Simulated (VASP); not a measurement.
# TlB (F-43m) in VASP: settings compared, part 2 of 2

VASP 6.6.1. Earlier steps stand in the parts before.

**5. Relaxation of cell and atoms, r2SCAN**

Contents of INCAR:

```
SYSTEM = TlB
ALGO     = Normal         ! electronic algorithm
EDIFF    = 1E-7           ! SCF threshold, eV
EDIFFG   = -0.01          ! ionic threshold
ENCUT    = 600            ! plane-wave cutoff, eV
IBRION   = 2              ! ionic algorithm
ISIF     = 3              ! what is computed and relaxed
ISMEAR   = 0              ! smearing method
LASPH    = .TRUE.         ! aspherical terms in the spheres
LCHARG   = .FALSE.        ! write CHGCAR
LMIXTAU  = .TRUE.       
LREAL    = .FALSE.        ! projectors in reciprocal space
LWAVE    = .FALSE.        ! write WAVECAR
METAGGA  = R2SCAN         ! meta-GGA
NELM     = 80             ! most SCF steps
NSW      = 60             ! ionic steps
PREC     = Accurate       ! precision mode
SIGMA    = 0.05           ! smearing width, eV
```

Contents of KPOINTS:

```
k-points
0
G
  8 8 8
  0 0 0
```

Contents of POSCAR:

```
TlB
1.0
    0.0000000000      2.9122838200      2.9122838200
    2.9122838200      0.0000000000      2.9122838200
    2.9122838200      2.9122838200      0.0000000000
Tl B
1 1
Direct
    0.7500000000      0.7500000000      0.7500000000
    0.0000000000      0.0000000000      0.0000000000
```

Potentials or basis: VASP PAW PBE potentials, release 64 (Tl_d, B).

Started as:

```bash
$ cat potpaw_PBE.64/Tl_d/POTCAR potpaw_PBE.64/B/POTCAR > POTCAR
$ mpirun -np 1 vasp_std > vasp.out
```

OUTCAR:

```text
SYSTEM = TlB
   EDIFF = 1E-7
   EDIFFG = -0.01
   ENCUT = 600
   IBRION = 2
   ISIF = 3
   ISMEAR = 0
   LASPH = .TRUE.
   LREAL = .FALSE.
   METAGGA = R2SCAN
   NELM = 80
   NSW = 60
   PREC = Accurate

 ion  position               nearest neighbor table
   1  0.750  0.750  0.750-   2 2.52   2 2.52   2 2.52   2 2.52
   2  0.000  0.000  0.000-   1 2.52   1 2.52   1 2.52   1 2.52

  LATTYP: Found a face centered cubic cell.
 ALAT       =     5.8245676400

  Lattice vectors:

 A1 = (   0.0000000000,   2.9122838200,   2.9122838200)
 A2 = (   2.9122838200,   0.0000000000,   2.9122838200)
 A3 = (   2.9122838200,   2.9122838200,   0.0000000000)

Analysis of symmetry for initial positions (statically):
=====================================================================
 Subroutine PRICEL returns:
 Original cell was already a primitive cell.

 Routine SETGRP: Setting up the symmetry group for a
 face centered cubic supercell.

 Subroutine GETGRP returns: Found 24 space group operations
 (whereof 24 operations were pure point group operations)
 out of a pool of 48 trial point group operations.

The static configuration has the point symmetry T_d .

Analysis of symmetry for dynamics (positions and initial velocities):
=====================================================================
 Subroutine PRICEL returns:
 Original cell was already a primitive cell.

 Routine SETGRP: Setting up the symmetry group for a
 face centered cubic supercell.

[... 151 lines left out ...]
  ext. energy  EPLUGINS =         0.00000000
  ---------------------------------------------------
  free energy    TOTEN  =       -57.29005497 eV

  energy without entropy =      -57.28905225  energy(sigma->0) =      -57.28955361

 E-fermi :   2.9755     XC(G=0):  -9.6295

 val. band max:        2.8628795287   @ k =  -0.3750   0.1250   0.0000
 cond. band min:       3.0048455325   @ k =   0.5000   0.1250   0.0000
 fundamental gap:      0.1419660038
 Fermi energy:         2.9754948016

 k-point     1 :       0.0000    0.0000    0.0000
  band No.  band energies     occupation
      1      -8.5445      2.00000
      2      -8.5445      2.00000
      3      -8.5445      2.00000
      4      -8.2942      2.00000
      5      -8.2942      2.00000
      6      -6.9294      2.00000
      7       5.1589      0.00000
      8       5.1737      0.00000
      9       5.1737      0.00000
     10       5.1737      0.00000
     11       9.3583      0.00000
     12       9.3583      0.00000
[... 488 lines left out ...]
--------------------------------------- Ionic step        5  -------------------------------------------

 number of electron      16.0000002 magnetization

 Free energy of the ion-electron system (eV)
  ---------------------------------------------------
  ext. energy  EPLUGINS =         0.00000000
  ---------------------------------------------------
  free energy    TOTEN  =       -57.55830653 eV

  energy without entropy =      -57.55602312  energy(sigma->0) =      -57.55716482

 E-fermi :   4.6615     XC(G=0): -10.6217

 val. band max:        4.6195538010   @ k =  -0.3750   0.1250   0.0000
 cond. band min:       4.6767259533   @ k =   0.5000   0.2500   0.0000
 fundamental gap:      0.0571721523
 Fermi energy:         4.6615378656

 k-point     1 :       0.0000    0.0000    0.0000
  band No.  band energies     occupation
      1      -7.2210      2.00000
      2      -7.2210      2.00000
      3      -7.2210      2.00000
      4      -6.7893      2.00000
      5      -6.7893      2.00000
      6      -6.4894      2.00000
      7       7.4209      0.00000
      8       7.4209      0.00000
      9       7.4209      0.00000
     10       8.5082      0.00000
     11      11.9284      0.00000
     12      11.9284      0.00000
[... 374 lines left out ...]
  FREE ENERGIE OF THE ION-ELECTRON SYSTEM (eV)
  ---------------------------------------------------
  free  energy   TOTEN  =       -57.5583065317 eV

  energy  without entropy=      -57.5560231158  energy(sigma->0) =      -57.55716482

 reached required accuracy - stopping structural energy minimisation
```

It took 4.9 min on 1 thread of Intel Xeon Platinum 8375C at 2.90GHz (Ice Lake), shared host; peak memory 0.23 GiB.

What came out:

| Item | Value |
| --- | --- |
| Free energy | -57.5583 eV |
| Relaxed volume | 20.17 Å³/atom |
| Relaxed cell | a = 3.850 Å, b = 3.850 Å, c = 3.850 Å, α = 60.00°, β = 60.00°, γ = 60.00° |
| Space group after relaxing (to 0.05 Å) | F-43m (No. 216) |
| Energy gained by relaxing | 134.1 meV/atom |
| Ionic steps | 5 |
| Pressure after relaxing | 0.0 GPa |
| Band gap on the k mesh | none (metal or under the smearing width) |

Step by step:
```
step  energy change (eV)  largest force (eV/Å)  pressure (GPa)  volume (Å³)
   1              0.0000                0.0000           -7.75        49.40
   2             -0.2637                0.0000           -1.43        41.34
   3             -0.2682                0.0000           -0.11        40.42
   4             -0.2682                0.0000            0.13        40.25
   5             -0.2683                0.0000           -0.01        40.34
```

Final structure:
```
CELL_PARAMETERS angstrom
0.00000 2.72218 2.72218
2.72218 0.00000 2.72218
2.72218 2.72218 0.00000
ATOMIC_POSITIONS crystal
Tl 0.75000 0.75000 0.75000
B 0.00000 0.00000 0.00000
```

Caveat: the volume moved by over 15 % at a fixed basis, so the end points are rough; the PAW data sets were made with another functional, which shifts forces and pressure a little. Spin-orbit coupling is left out, which matters for the levels of Tl.

**6. Relaxation of cell and atoms, SCAN**

Contents of INCAR:

```
ALGO     = Normal         # electronic algorithm
EDIFF    = 1E-6           # SCF threshold, eV
EDIFFG   = -0.02          # ionic threshold
ENCUT    = 600            # plane-wave cutoff, eV
IBRION   = 2              # ionic algorithm
ISIF     = 3              # what is computed and relaxed
ISMEAR   = 0              # smearing method
LASPH    = True           # aspherical terms in the spheres
LCHARG   = False          # write CHGCAR
LMIXTAU  = True         
LREAL    = False          # projectors in reciprocal space
LWAVE    = False          # write WAVECAR
METAGGA  = SCAN           # meta-GGA
NELM     = 80             # most SCF steps
NSW      = 60             # ionic steps
PREC     = Accurate       # precision mode
SIGMA    = 0.05           # smearing width, eV
```

Contents of KPOINTS:

```
k-points
0
Gamma
  8 8 8
```

POSCAR is that of step 5.

Potentials or basis: VASP PAW PBE potentials, release 64 (Tl_d, B).

Started as:

```bash
$ cat potpaw_PBE.64/Tl_d/POTCAR potpaw_PBE.64/B/POTCAR > POTCAR
$ mpirun -np 1 vasp_std > vasp.out
```

OUTCAR:

```text
EDIFF = 1E-6
   EDIFFG = -0.02
   ENCUT = 600
   IBRION = 2
   ISIF = 3
   ISMEAR = 0
   LASPH = True
   LREAL = False
   METAGGA = SCAN
   NELM = 80
   NSW = 60
   PREC = Accurate

 ion  position               nearest neighbor table
   1  0.750  0.750  0.750-   2 2.52   2 2.52   2 2.52   2 2.52
   2  0.000  0.000  0.000-   1 2.52   1 2.52   1 2.52   1 2.52

  LATTYP: Found a face centered cubic cell.
 ALAT       =     5.8245676400

  Lattice vectors:

 A1 = (   0.0000000000,   2.9122838200,   2.9122838200)
 A2 = (   2.9122838200,   0.0000000000,   2.9122838200)
 A3 = (   2.9122838200,   2.9122838200,   0.0000000000)

Analysis of symmetry for initial positions (statically):
=====================================================================
 Subroutine PRICEL returns:
 Original cell was already a primitive cell.

 Routine SETGRP: Setting up the symmetry group for a
 face centered cubic supercell.

 Subroutine GETGRP returns: Found 24 space group operations
 (whereof 24 operations were pure point group operations)
 out of a pool of 48 trial point group operations.

The static configuration has the point symmetry T_d .

Analysis of symmetry for dynamics (positions and initial velocities):
=====================================================================
 Subroutine PRICEL returns:
 Original cell was already a primitive cell.

 Routine SETGRP: Setting up the symmetry group for a
 face centered cubic supercell.
[... 151 lines left out ...]
  ext. energy  EPLUGINS =         0.00000000
  ---------------------------------------------------
  free energy    TOTEN  =       -76.51039819 eV

  energy without entropy =      -76.50939952  energy(sigma->0) =      -76.50989886

 E-fermi :   2.8514     XC(G=0):  -9.6763

 val. band max:        2.7394979273   @ k =  -0.3750   0.1250   0.0000
 cond. band min:       2.8806441296   @ k =   0.5000   0.1250   0.0000
 fundamental gap:      0.1411462024
 Fermi energy:         2.8514239114

 k-point     1 :       0.0000    0.0000    0.0000
  band No.  band energies     occupation
      1      -8.4836      2.00000
      2      -8.4836      2.00000
      3      -8.4835      2.00000
      4      -8.2399      2.00000
      5      -8.2399      2.00000
      6      -7.1273      2.00000
      7       4.9202      0.00000
      8       5.1195      0.00000
      9       5.1196      0.00000
     10       5.1196      0.00000
     11       9.0437      0.00000
     12       9.0437      0.00000
[... 452 lines left out ...]
--------------------------------------- Ionic step        4  -------------------------------------------

 number of electron      16.0000000 magnetization

 Free energy of the ion-electron system (eV)
  ---------------------------------------------------
  ext. energy  EPLUGINS =         0.00000000
  ---------------------------------------------------
  free energy    TOTEN  =       -76.83903388 eV

  energy without entropy =      -76.83585359  energy(sigma->0) =      -76.83744374

 E-fermi :   4.7682     XC(G=0): -10.7819

 val. band max:        4.7656944295   @ k =   0.5000   0.2500   0.0000
 cond. band min:       4.8228653963   @ k =   0.3750   0.2500   0.0000
 fundamental gap:      0.0571709668
 Fermi energy:         4.7681602948

 k-point     1 :       0.0000    0.0000    0.0000
  band No.  band energies     occupation
      1      -7.0124      2.00000
      2      -7.0124      2.00000
      3      -7.0124      2.00000
      4      -6.6124      2.00000
      5      -6.5759      2.00000
      6      -6.5759      2.00000
      7       7.6861      0.00000
      8       7.6862      0.00000
      9       7.6862      0.00000
     10       8.7135      0.00000
     11      11.9114      0.00000
     12      11.9114      0.00000
[... 374 lines left out ...]
  FREE ENERGIE OF THE ION-ELECTRON SYSTEM (eV)
  ---------------------------------------------------
  free  energy   TOTEN  =       -76.8390338847 eV

  energy  without entropy=      -76.8358535866  energy(sigma->0) =      -76.83744374

 reached required accuracy - stopping structural energy minimisation
```

Run time: 4.6 min. Hardware: 1 thread of Intel Xeon Platinum 8375C at 2.90GHz (Ice Lake), shared host; peak memory 0.23 GiB.

Results:

* Free energy: -76.8390 eV
* Relaxed volume: 19.69 Å³/atom
* Relaxed cell: a = 3.819 Å, b = 3.819 Å, c = 3.819 Å, α = 60.00°, β = 60.00°, γ = 60.00°
* Space group after relaxing (to 0.05 Å): F-43m (No. 216)
* Energy gained by relaxing: 164.3 meV/atom
* Ionic steps: 4
* Pressure after relaxing: 0.0 GPa
* Band gap on the k mesh: none (metal or under the smearing width)

The path:
```
step  energy change (eV)  largest force (eV/Å)  pressure (GPa)  volume (Å³)
   1              0.0000                0.0000           -8.49        49.40
   2             -0.3220                0.0000           -1.73        40.62
   3             -0.3285                0.0000           -0.26        39.55
   4             -0.3286                0.0000           -0.01        39.37
```

Final structure:
```yaml
crystal:
  lattice:
    - [0.00000, 2.70013, 2.70013]
    - [2.70013, 0.00000, 2.70013]
    - [2.70013, 2.70013, 0.00000]
  atoms:
    - { symbol: Tl, position: [0.75000, 0.75000, 0.75000] }
    - { symbol: B, position: [0.00000, 0.00000, 0.00000] }
```

Caveat: the volume moved by over 15 % at a fixed basis, so the end points are rough; the PAW data sets were made with another functional, which shifts forces and pressure a little.

**7. The runs side by side**

| task | level | potentials or basis | cell | cutoff (eV) | gap on the mesh (eV) | pressure (GPa) | relaxed volume (Å³/atom) |
| --- | --- | --- | --- | --- | --- | --- | --- |
| relaxation of cell and atoms | PBE | VASP PAW PBE potentials, release 64 (Tl_d, B) | relaxed | 600 | none | -0.1 | 20.66 |
| relaxation of the atoms | PBEsol | VASP PAW PBE potentials, release 64 (Tl_d, B) | atoms relaxed | 520 | none | -8.8 | - |
| electrostatic potential | LDA | VASP PAW LDA potentials, release 64 (Tl_d, B) | as given | 520 | none | -10.2 | - |
| relaxation of cell and atoms | r2SCAN | VASP PAW PBE potentials, release 64 (Tl_d, B) | relaxed | 600 | none | 0.0 | 20.17 |
| relaxation of cell and atoms | SCAN | VASP PAW PBE potentials, release 64 (Tl_d, B) | relaxed | 600 | none | 0.0 | 19.69 |

Alike in all rows: no spin polarisation; k mesh 8 × 8 × 8; smearing gaussian 0.05 eV.

Caveats: the volume moved by over 15 % at a fixed basis, so the end points are rough (some runs); the PAW data sets were made with another functional, which shifts forces and pressure a little (some runs); the relaxation stopped at its first step, so nothing moved (some runs).

Total energies depend on the potentials used, so only differences within one code and one set of settings carry meaning.
